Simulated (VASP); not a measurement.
# GaF (F-43m) in VASP: reference runs

How does GaF come out in PBE? The cell is run as given.

All numbers are computed with VASP 6.6.1; they aren't measurements. Logs are shortened: lines on timing, memory, paths and dates and some standing lists are left out, and cuts for length are marked.

**1. The crystal as given**

The structure is cubic, space group F-43m (No. 216). Conventional cell: a = 5.154 Å, b = 5.154 Å, c = 5.154 Å, α = 90.00°, β = 90.00°, γ = 90.00°. Ga (site symmetry -43m) is surrounded by 4 F at 2.23 Å. F (site symmetry -43m) is surrounded by 4 Ga at 2.23 Å.

The cell was built by a generator and needn't be a form met in nature.

**2. Single point, PBE**

Input file INCAR:

```
PREC = Accurate
ENCUT = 520
EDIFF = 1E-7
ISMEAR = -1
SIGMA = 0.05
LREAL = F
LASPH = T
NELM = 100
ALGO = Normal
ISIF = 2
LWAVE = F
LCHARG = F
GGA = PE
NBANDS = 17
```

Input file KPOINTS:

```
regular mesh
0
Gamma
  9 9 9
```

Input file POSCAR:

```
GaF
1.0
    0.0000000000      2.5769602800      2.5769602800
    2.5769602800      0.0000000000      2.5769602800
    2.5769602800      2.5769602800      0.0000000000
Ga F
1 1
Direct
    0.2500000000      0.2500000000      0.2500000000
    0.0000000000      0.0000000000      0.0000000000
```

Potentials or basis: VASP PAW PBE potentials, release 64 (Ga_d, F).

Command:

```bash
cat potpaw_PBE.64/Ga_d/POTCAR potpaw_PBE.64/F/POTCAR > POTCAR
mpirun -np 1 vasp_std > vasp.out
```

OUTCAR:

```text
PREC = Accurate
   ENCUT = 520
   EDIFF = 1E-7
   ISMEAR = -1
   LREAL = F
   LASPH = T
   NELM = 100
   ISIF = 2
   GGA = PE

 ion  position               nearest neighbor table
   1  0.250  0.250  0.250-   2 2.23   2 2.23   2 2.23   2 2.23
   2  0.000  0.000  0.000-   1 2.23   1 2.23   1 2.23   1 2.23

  LATTYP: Found a face centered cubic cell.
 ALAT       =     5.1539205600

  Lattice vectors:

 A1 = (   0.0000000000,   2.5769602800,   2.5769602800)
 A2 = (   2.5769602800,   0.0000000000,   2.5769602800)
 A3 = (   2.5769602800,   2.5769602800,   0.0000000000)

Analysis of symmetry for initial positions (statically):
=====================================================================
 Subroutine PRICEL returns:
 Original cell was already a primitive cell.

 Routine SETGRP: Setting up the symmetry group for a
 face centered cubic supercell.

 Subroutine GETGRP returns: Found 24 space group operations
 (whereof 24 operations were pure point group operations)
 out of a pool of 48 trial point group operations.

The static configuration has the point symmetry T_d .

Analysis of symmetry for dynamics (positions and initial velocities):
=====================================================================
 Subroutine PRICEL returns:
 Original cell was already a primitive cell.

 Routine SETGRP: Setting up the symmetry group for a
 face centered cubic supercell.

 Subroutine GETGRP returns: Found 24 space group operations
 (whereof 24 operations were pure point group operations)
 out of a pool of 48 trial point group operations.

The dynamic configuration has the point symmetry T_d .

 Subroutine INISYM returns: Found 24 space group operations
 (whereof 24 operations are pure point group operations),
 and found     1 'primitive' translations

----------------------------------------------------------------------------------------

                                     Primitive cell

  volume of cell :      34.2258

  direct lattice vectors                    reciprocal lattice vectors
     0.000000000  2.576960280  2.576960280    -0.194027050  0.194027050  0.194027050
[... 74 lines left out ...]
   NGX,Y,Z   is equivalent  to a cutoff of  12.77, 12.77, 12.77 a.u.
   NGXF,Y,Z  is equivalent  to a cutoff of  25.55, 25.55, 25.55 a.u.
 SYSTEM =  unknown system
   PREC   = accura    normal or accurate (medium, high low for compatibility)
   ISTART =      0    job   : 0-new  1-cont  2-samecut
   ICHARG =      2    charge: 1-file 2-atom 10-const
   ISPIN  =      1    spin polarized calculation?
   LNONCOLLINEAR =      F non collinear calculations
   LSORBIT =      F    spin-orbit coupling
   LASPH  =      T    aspherical Exc in radial PAW
   ENCUT  =  520.0 eV  38.22 Ry    6.18 a.u.   6.78  6.78  6.78*2*pi/ulx,y,z
   NELM   =    100;   NELMIN=  2; NELMDL= -5     # of ELM steps
   EDIFF  = 0.1E-06   stopping-criterion for ELM
   LREAL  =      F    real-space projection
   EDIFFG = 0.1E-05   stopping-criterion for IOM
   NSW    =      0    number of steps for IOM
   IBRION =     -1    ionic relax: 0-MD 1-quasi-New 2-CG
   NFREE  =      0    steps in history (QN), initial steepest desc. (CG)
   ISIF   =      2    stress and relaxation
   ISYM   =      2    0-nonsym 1-usesym 2-fastsym
   POTIM  = 0.5000    time-step for ionic-motion
   TEBEG  =    0.0;   TEEND  =   0.0 temperature during run
   PSTRESS=    0.0 pullay stress
   NELECT =      20.0000    total number of electrons
   NUPDOWN=      -1.0000    fix difference up-down
   EMIN   =  10.00;   EMAX   =-10.00  energy-range for DOS
   EFERMI =   0.00;   METHOD = LEGACY
   ISMEAR =    -1;   SIGMA  =   0.05  broadening in eV -4-tet -1-fermi 0-gaus
   EFERMI_NEDOS =   21; number of points for ismear=-14 and -15
   IALGO  =     38    algorithm
   IMIX   =      4    mixing-type and parameters
     AMIX     =   0.40;   BMIX     =  1.00
     AMIX_MAG =   1.60;   BMIX_MAG =  1.00
  volume/ion in A,a.u.               =      17.11       115.48
  Fermi-wavevector in a.u.,A,eV,Ry     =   1.368675  2.586421 25.487415  1.873272
  Thomas-Fermi vector in A             =   2.494618
   LORBIT       =      0    0 simple, 1 ext, 2 COOP (PROOUT), +10 PAW based schemes
   GGA     = PE    functional components
   LHFCALC =     F    Hartree Fock is set to
   AEXX    =    0.0000 exact exchange contribution
   IVDW    =     0    specifies the selected vdW correction
   LEPSILON=     F    determine dielectric tensor
   LRPA    =     F    only Hartree local field effects (RPA)
 non-spin polarized calculation
  energy-cutoff  :      520.00
  volume of cell :       34.23
 maximum number of plane-waves:       944
   NGX = 13   NGY = 13   NGZ = 13

 number of electron      20.0000006 magnetization

 Free energy of the ion-electron system (eV)
  ---------------------------------------------------
  ext. energy  EPLUGINS =         0.00000000
  ---------------------------------------------------
  free energy    TOTEN  =        -7.11381041 eV

  energy without entropy =       -7.11380816  energy(sigma->0) =       -7.11380928

 E-fermi :   3.6044     XC(G=0):  -9.4357

 val. band max:        3.0857496245   @ k =  -0.4444   0.4444   0.0000
 cond. band min:       4.0912997961   @ k =  -0.4444   0.4444   0.0000
 fundamental gap:      1.0055501716
 Fermi energy:         3.6044234137

 k-point     1 :       0.0000    0.0000    0.0000
  band No.  band energies     occupation
      1     -21.3757      2.00000
      2     -11.3928      2.00000
      3     -11.3928      2.00000
      4     -11.3928      2.00000
      5     -11.3021      2.00000
      6     -11.3021      2.00000
[... 457 lines left out ...]
      4     -11.3024      2.00000
      5     -11.2795      2.00000
      6     -11.2700      2.00000
[... 9 lines left out ...]
     16      22.5740      0.00000
     17      22.6127      0.00000

 [... further k-points ...]
[... 5 lines left out ...]
  --------------------------------------------------------------------------------------
  -------------------------------------------------------------------------------------
  Total        3.1023912      3.1023912      3.1023912      0.0000000      0.0000000     -0.0000000
  in kB      145.2292104    145.2292104    145.2292104      0.0000000      0.0000000     -0.0000000
  external PRESSURE =     145.2292104 kB  Pullay stress =       0.0000000 kB

 VOLUME and BASIS-vectors are now :
 -----------------------------------------------------------------------------
  energy-cutoff  :      520.00
  volume of cell :       34.23
      direct lattice vectors                 reciprocal lattice vectors
     0.000000000  2.576960280  2.576960280    -0.194027050  0.194027050  0.194027050
     2.576960280  0.000000000  2.576960280     0.194027050 -0.194027050  0.194027050
     2.576960280  2.576960280  0.000000000     0.194027050  0.194027050 -0.194027050

 POSITION                                       TOTAL-FORCE (eV/Angst)
 -----------------------------------------------------------------------------------
      1.28848      1.28848      1.28848        -0.000000     -0.000000     -0.000000
      0.00000      0.00000      0.00000         0.000000      0.000000      0.000000
 -----------------------------------------------------------------------------------
    total drift:                                0.000000      0.000000      0.000001

  FREE ENERGIE OF THE ION-ELECTRON SYSTEM (eV)
  ---------------------------------------------------
  free  energy   TOTEN  =        -7.1138104109 eV

  energy  without entropy=       -7.1138081590  energy(sigma->0) =       -7.11380928
```

OSZICAR:

```text
N       E                     dE             d eps       ncg     rms          rms(c)
DAV:   1     0.123836436372E+03    0.12384E+03   -0.99000E+03  1198   0.191E+03
DAV:   2     0.171944250386E+01   -0.12212E+03   -0.11384E+03  1358   0.356E+02
DAV:   3    -0.785459495936E+01   -0.95740E+01   -0.95348E+01  1387   0.852E+01
DAV:   4    -0.796812111394E+01   -0.11353E+00   -0.11348E+00  1453   0.101E+01
DAV:   5    -0.796941187278E+01   -0.12908E-02   -0.12906E-02  1466   0.105E+00    0.546E+00
DAV:   6    -0.713990344972E+01    0.82951E+00   -0.35952E+00  1748   0.179E+01    0.184E+00
DAV:   7    -0.712202509462E+01    0.17878E-01   -0.17330E-01  1261   0.369E+00    0.865E-01
DAV:   8    -0.711511750840E+01    0.69076E-02   -0.46307E-02  1243   0.203E+00    0.369E-01
DAV:   9    -0.711355725696E+01    0.15603E-02   -0.64718E-03  1313   0.705E-01    0.671E-02
DAV:  10    -0.711383349900E+01   -0.27624E-03   -0.63871E-04  1319   0.209E-01    0.354E-02
DAV:  11    -0.711380945560E+01    0.24043E-04   -0.12047E-04  1428   0.860E-02    0.725E-03
DAV:  12    -0.711381059676E+01   -0.11412E-05   -0.83990E-06  1324   0.273E-02    0.369E-03
DAV:  13    -0.711381039703E+01    0.19973E-06   -0.10953E-06  1267   0.117E-02    0.266E-04
DAV:  14    -0.711381041086E+01   -0.13832E-07   -0.91118E-08  1219   0.282E-03
   1 F= -.71138104E+01 E0= -.71138093E+01  d E =-.225188E-05
```

Wall time 18 s (1 thread of Intel Xeon Platinum 8375C at 2.90GHz (Ice Lake), shared host); peak memory 0.16 GiB.

Results:

| Item | Value |
| --- | --- |
| Free energy | -7.1138 eV |
| Pressure | 14.5 GPa |
| Band gap on the k mesh | 1.01 eV, direct |

Caveat: an odd mesh through Γ misses points on the zone boundary, where band edges often lie.
